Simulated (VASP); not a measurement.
Computed with PBEsol GGA, VASP's PBE PAW potentials (set 64) (plane waves; VASP 6.6.1).

VASP input:

INCAR:
```
# general
SYSTEM   =  HgO
PREC     =  Accurate
ENCUT    =  520   # plane-wave cut-off (eV)
LREAL    =  .False.
LASPH    =  .True.   # aspherical one-centre terms
NBANDS   =  129

# electronic loop
EDIFF    =  1E-7
NELM     =  100
ALGO     =  Normal   # blocked Davidson
LMAXMIX  =  6   # l cut-off of mixed one-centre charges

# smearing
ISMEAR   =  0
SIGMA    =  0.01   # width (eV)

# functional
GGA      =  PS

# output
LWAVE    =  .False.
LCHARG   =  .False.
NEDOS    =  1001

# other
LOPTICS  =  .True.
CSHIFT   =  0.1
```

**KPOINTS**
```
K-points
0
G
 6 7 11
0 0 0
```

POSCAR:
```
HgO
1
    6.6714119233     0.0000000000     0.0000000000
    0.0000000000     5.4836732644     0.0000000000
    0.0000000000     0.0000000000     3.5695753874
Hg O
4 4
Direct
  0.6153495173   0.7500000000   0.7459971370
  0.3846504827   0.2500000000   0.2540028630
  0.8846504827   0.2500000000   0.2459971370
  0.1153495173   0.7500000000   0.7540028630
  0.8632905538   0.7500000000   0.0856191412
  0.1367094462   0.2500000000   0.9143808588
  0.6367094462   0.2500000000   0.5856191412
  0.3632905538   0.7500000000   0.4143808588
```

POTCAR, in this order: Hg O (PBE.64 set). Program: vasp_std.

Output

**OUTCAR**
```
 ion  position               nearest neighbor table
   1  0.615  0.750  0.746-   5 2.05   8 2.06   7 2.80   7 2.80   5 2.88   8 2.92   4 3.34   4 3.34
                             2 3.60   2 3.60   2 3.63   2 3.63   3 3.73   3 3.73   3 3.73   3 3.73
   2  0.385  0.250  0.254-   6 2.05   7 2.06   8 2.80   8 2.80   6 2.88   7 2.92   3 3.34   3 3.34
                             1 3.60   1 3.60   1 3.63   1 3.63   4 3.73   4 3.73   4 3.73   4 3.73
   3  0.885  0.250  0.246-   7 2.05   6 2.06   5 2.80   5 2.80   7 2.88   6 2.92   2 3.34   2 3.34
                             4 3.60   4 3.60   4 3.63   4 3.63   1 3.73   1 3.73   1 3.73   1 3.73
   4  0.115  0.750  0.754-   8 2.05   5 2.06   6 2.80   6 2.80   8 2.88   5 2.92   1 3.34   1 3.34
                             3 3.60   3 3.60   3 3.63   3 3.63   2 3.73   2 3.73   2 3.73   2 3.73
   5  0.863  0.750  0.086-   1 2.05   4 2.06   3 2.80   3 2.80   1 2.88   4 2.92
   6  0.137  0.250  0.914-   2 2.05   3 2.06   4 2.80   4 2.80   2 2.88   3 2.92
   7  0.637  0.250  0.586-   3 2.05   2 2.06   1 2.80   1 2.80   3 2.88   2 2.92
   8  0.363  0.750  0.414-   4 2.05   1 2.06   2 2.80   2 2.80   4 2.88   1 2.92
  LATTYP: Found a simple orthorhombic cell.
 ALAT       =     3.5695753874
 B/A-ratio  =     1.5362256485
 C/A-ratio  =     1.8689651287
 Subroutine PRICEL returns:
 Original cell was already a primitive cell.
 Subroutine GETGRP returns: Found  8 space group operations
The static configuration has the point symmetry S_2 .
 The point group associated with its full space group is D_2h.
The dynamic configuration has the point symmetry S_2 .
 Subroutine INISYM returns: Found  8 space group operations
 Subroutine IBZKPT returns following result:
 Found     96 irreducible k-points:

 Following reciprocal coordinates:
            Coordinates               Weight
  0.000000  0.000000  0.000000      1.000000
  0.166667  0.000000  0.000000      2.000000
  0.333333  0.000000  0.000000      2.000000
  0.500000  0.000000  0.000000      1.000000
  0.000000  0.142857  0.000000      2.000000
  0.166667  0.142857  0.000000      4.000000
  0.333333  0.142857  0.000000      4.000000
  0.500000  0.142857  0.000000      2.000000
  0.000000  0.285714  0.000000      2.000000
  0.166667  0.285714  0.000000      4.000000
  0.333333  0.285714  0.000000      4.000000
...
```

**OSZICAR**
```
       N       E                     dE             d eps       ncg     rms          rms(c)
DAV:   1     0.710905541864E+03    0.71091E+03   -0.28129E+04 24768   0.550E+02
DAV:   2     0.207670361534E+02   -0.69014E+03   -0.57051E+03 27499   0.191E+02
DAV:   3    -0.317618372000E+02   -0.52529E+02   -0.51191E+02 28730   0.589E+01
DAV:   4    -0.321831660735E+02   -0.42133E+00   -0.42102E+00 28232   0.534E+00
DAV:   5    -0.321837622405E+02   -0.59617E-03   -0.59615E-03 28392   0.181E-01    0.272E+01
DAV:   6    -0.261267928322E+02    0.60570E+01   -0.22159E+00 32110   0.175E+01    0.202E+01
DAV:   7    -0.257511402771E+02    0.37565E+00   -0.15108E+00 27559   0.345E+00    0.111E+01
DAV:   8    -0.256190650353E+02    0.13208E+00   -0.28448E-01 27576   0.140E+00    0.198E+00
DAV:   9    -0.256154000251E+02    0.36650E-02   -0.15595E-02 29048   0.359E-01    0.401E-01
DAV:  10    -0.256141456141E+02    0.12544E-02   -0.42311E-03 27448   0.181E-01    0.136E-01
DAV:  11    -0.256142229241E+02   -0.77310E-04   -0.41220E-04 28520   0.499E-02    0.297E-02
DAV:  12    -0.256142299662E+02   -0.70421E-05   -0.26910E-05 28064   0.132E-02    0.199E-02
DAV:  13    -0.256142305923E+02   -0.62611E-06   -0.10956E-06 28288   0.280E-03    0.219E-03
DAV:  14    -0.256142308273E+02   -0.23501E-06   -0.14716E-07 26880   0.109E-03    0.216E-03
DAV:  15    -0.256142307965E+02    0.30848E-07   -0.13519E-08 15032   0.343E-04
   1 F= -.25614231E+02 E0= -.25614231E+02  d E =-.457163E-34
 imaginary and real dielectric function
```

OUTCAR:
```
------------------------ aborting loop because EDIFF is reached ----------------------------------------
  FORCE on cell =-STRESS in cart. coord.  units (eV):
  Direction    XX          YY          ZZ          XY          YZ          ZX
  --------------------------------------------------------------------------------------
  Total       -0.0993502      0.0186690     -0.0461638      0.0000000     -0.0000000      0.0000000
  in kB       -1.2189147      0.2290478     -0.5663784      0.0000000     -0.0000000      0.0000000
  external PRESSURE =      -0.5187484 kB  Pullay stress =       0.0000000 kB
  volume of cell :      130.59
      direct lattice vectors                 reciprocal lattice vectors
     6.671411923  0.000000000  0.000000000     0.149893308  0.000000000  0.000000000
     0.000000000  5.483673264  0.000000000     0.000000000  0.182359516  0.000000000
     0.000000000  0.000000000  3.569575387     0.000000000  0.000000000  0.280145365
 POSITION                                       TOTAL-FORCE (eV/Angst)
 -----------------------------------------------------------------------------------
      4.10525      4.11275      2.66289         0.001470      0.000000      0.002568
      2.56616      1.37092      0.90668        -0.001470     -0.000000     -0.002568
      5.90187      1.37092      0.87811        -0.001470     -0.000000      0.002568
      0.76954      4.11275      2.69147         0.001470     -0.000000     -0.002568
      5.75937      4.11275      0.30562         0.005239      0.000000      0.002653
      0.91205      1.37092      3.26395        -0.005239     -0.000000     -0.002653
      4.24775      1.37092      2.09041        -0.005239     -0.000000      0.002653
      2.42366      4.11275      1.47916         0.005239      0.000000     -0.002653
 -----------------------------------------------------------------------------------
    total drift:                                0.000000     -0.000000      0.000000
  FREE ENERGIE OF THE ION-ELECTRON SYSTEM (eV)
  ---------------------------------------------------
  free  energy   TOTEN  =       -25.6142307965 eV

  energy  without entropy=      -25.6142307965  energy(sigma->0) =      -25.61423080

 plasma frequency squared (from intraband transitions) (eV^2)
  --------------------------------------------------------------------------------------
       0.000       0.000       0.000
       0.000       0.000       0.000
       0.000       0.000       0.000

 plasma frequency squared (from interband transitions, int dw w eps(2)(w)) (eV^2)
  --------------------------------------------------------------------------------------
     611.678       0.000       0.000       0.000       0.000       0.000
       0.000       0.000     609.790       0.000       0.000       0.000
       0.000       0.000       0.000      -0.000     615.366       0.000
```
(Selected blocks of OUTCAR.)

OUTCAR:
```
 val. band max:        1.0859376689   @ k =   0.0000   0.4286   0.1818

 cond. band min:       2.2108794255   @ k =   0.0000   0.0000   0.0909


 Fermi energy:         1.1691165389

 k-point     1 :       0.0000    0.0000    0.0000
  band No.  band energies     occupation
      1     -16.7115      2.00000
      2     -16.3997      2.00000
      3     -15.7916      2.00000
      4     -15.7885      2.00000
      5      -6.6499      2.00000
      6      -6.5692      2.00000
      7      -5.7921      2.00000
      8      -5.6876      2.00000
      9      -5.1935      2.00000
     10      -5.1301      2.00000
     11      -4.6409      2.00000
     12      -4.6304      2.00000
     13      -4.4738      2.00000
     14      -4.4481      2.00000
     15      -4.3252      2.00000
     16      -4.3143      2.00000
     17      -4.1487      2.00000
     18      -4.0752      2.00000
     19      -4.0181      2.00000
     20      -3.9208      2.00000
     21      -3.8078      2.00000
     22      -3.7801      2.00000
     23      -3.7580      2.00000
     24      -3.4752      2.00000
     25      -2.5941      2.00000
     26      -2.2375      2.00000
     27      -1.9390      2.00000
     28      -1.8238      2.00000
     29      -1.4382      2.00000
     30      -1.0822      2.00000
     31      -0.9452      2.00000
     32      -0.7558      2.00000
     33      -0.0776      2.00000
     34       0.0838      2.00000
     35       0.1886      2.00000
     36       0.2623      2.00000
     37       2.2476      0.00000
     38       3.7489      0.00000
     39       5.4618      0.00000
     40       5.6998      0.00000
     41       7.1303      0.00000
     42       7.2097      0.00000
     43       7.8080      0.00000
     44       8.1082      0.00000
     45       9.0464      0.00000
     46      11.5315      0.00000
     47      13.0798      0.00000
     48      13.1068      0.00000
     49      13.6166      0.00000
     50      14.2114      0.00000
     51      15.3264      0.00000
...
```

The dielectric response may not be converged in the k-mesh; for small gaps it tends to come out too large. Without a dispersion term in the relaxation, distances and binding between the weakly bound layers, chains or molecules are unreliable, and so is what depends on them. Unless said otherwise, spin-orbit coupling is left out, though it shifts the bands of the heavy elements here.

The structure comes from a computed database's HgO entry (Pnma); how it stands against other phases isn't given here. It was relaxed first.
